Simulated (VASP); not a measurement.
These are PBE GGA with D3 dispersion (Becke-Johnson damping), VASP's PBE PAW potentials (set 64) (plane waves; VASP 6.6.1) values and carry that method's errors.

The input files of a VASP run:

**INCAR**
```
LASPH = T   # aspherical one-centre terms
ALGO = All   # all-band CG
NUPDOWN = 0
LCHARG = F
MAGMOM = 0
NELM = 200
GGA = PE   # PBE
LREAL = F
IVDW = 12   # D3, Becke-Johnson
PREC = Normal
LWAVE = F
SYSTEM = Mg atom
SIGMA = 0.01   # width (eV)
LORBIT = 10
ISPIN = 2
ISMEAR = 0
ENCUT = 520   # plane-wave cut-off (eV)
EDIFF = 1E-6   # SCF stop (eV)
ISYM = 0
```

**KPOINTS**
```
Automatic mesh
0
Gamma
1 1 1
0 0 0
```

POSCAR:
```
Mg atom
1
   12.0000000000     0.0000000000     0.0000000000
    0.0000000000    12.5000000000     0.0000000000
    0.0000000000     0.0000000000    13.0000000000
Mg
1
Direct
  0.0000000000   0.0000000000   0.0000000000
```

POTCAR, in this order: Mg (PBE.64 set). Program: vasp_gam. Read from the step before: WAVECAR.

What VASP printed:

**OUTCAR**
```
 ion  position               nearest neighbor table
   1  0.000  0.000  0.000-
 Subroutine IBZKPT returns following result:
 Found      1 irreducible k-points:

 Following reciprocal coordinates:
            Coordinates               Weight
  0.000000  0.000000  0.000000      1.000000
   k-points           NKPTS =      1   k-points in BZ     NKDIM =      1   number of bands    NBANDS=      5
   number of dos      NEDOS =    301   number of ions     NIONS =      1
   total plane-waves  NPLWV = 392000
   dimension x,y,z NGX =    70 NGY =   70 NGZ =   80
   dimension x,y,z NGXF=   140 NGYF=  140 NGZF=  160
   ions per type =               1
   PREC   = normal    normal or accurate (medium, high low for compatibility)
   ISTART =      1    job   : 0-new  1-cont  2-samecut
   ICHARG =      0    charge: 1-file 2-atom 10-const
   ISPIN  =      2    spin polarized calculation?
   LNONCOLLINEAR =      F non collinear calculations
   LSORBIT =      F    spin-orbit coupling
   INIWAV =      1    electr: 0-lowe 1-rand  2-diag
   ENCUT  =  520.0 eV  38.22 Ry    6.18 a.u.  22.31 23.24 24.17*2*pi/ulx,y,z
   NELM   =    200;   NELMIN=  2; NELMDL=  0     # of ELM steps
   EDIFF  = 0.1E-05   stopping-criterion for ELM
   LREAL  =      F    real-space projection
...
```

### OSZICAR
```
       N       E                     dE             d eps       ncg     rms           ort
SDA:   1    -0.929033588065E-03   -0.92903E-03    0.00000E+00     5   0.165E-06   0.000E+00
CGA:   2    -0.929128498584E-03   -0.94911E-07   -0.94859E-07     5   0.290E-07  -0.323E-07
   1 F= -.14263122E-02 E0= -.14263122E-02  d E =-.231760E-15  mag=    -0.0000
```

**OUTCAR**
```
------------------------ aborting loop because EDIFF is reached ----------------------------------------
 Edisp (eV)   -0.00050
  FORCE on cell =-STRESS in cart. coord.  units (eV):
  Direction    XX          YY          ZZ          XY          YZ          ZX
  --------------------------------------------------------------------------------------
  Total      -0.00448    -0.00281    -0.00185     0.00000    -0.00000    -0.00000
  in kB      -0.00368    -0.00231    -0.00152     0.00000    -0.00000    -0.00000
  external pressure =       -0.00 kB  Pullay stress =        0.00 kB
  volume of cell :     1950.00
      direct lattice vectors                 reciprocal lattice vectors
    12.000000000  0.000000000  0.000000000     0.083333333  0.000000000  0.000000000
     0.000000000 12.500000000  0.000000000     0.000000000  0.080000000  0.000000000
     0.000000000  0.000000000 13.000000000     0.000000000  0.000000000  0.076923077
 POSITION                                       TOTAL-FORCE (eV/Angst)
 -----------------------------------------------------------------------------------
      0.00000      0.00000      0.00000        -0.000003      0.000004      0.000002
 -----------------------------------------------------------------------------------
    total drift:                               -0.000003      0.000004      0.000002
  FREE ENERGIE OF THE ION-ELECTRON SYSTEM (eV)
  ---------------------------------------------------
  free  energy   TOTEN  =        -0.0014263122 eV

  energy  without entropy=       -0.0014263122  energy(sigma->0) =       -0.00142631

 total charge

# of ion       s       p       d       tot
------------------------------------------
    1        0.359   0.000   0.000   0.359

 magnetization (x)

# of ion       s       p       d       tot
------------------------------------------
    1        0.000   0.000  -0.000   0.000
```
(Selected blocks of OUTCAR.)

The atom is in its closed-shell 3s² ground state, with no moment.

The cell is a free atom in a box.
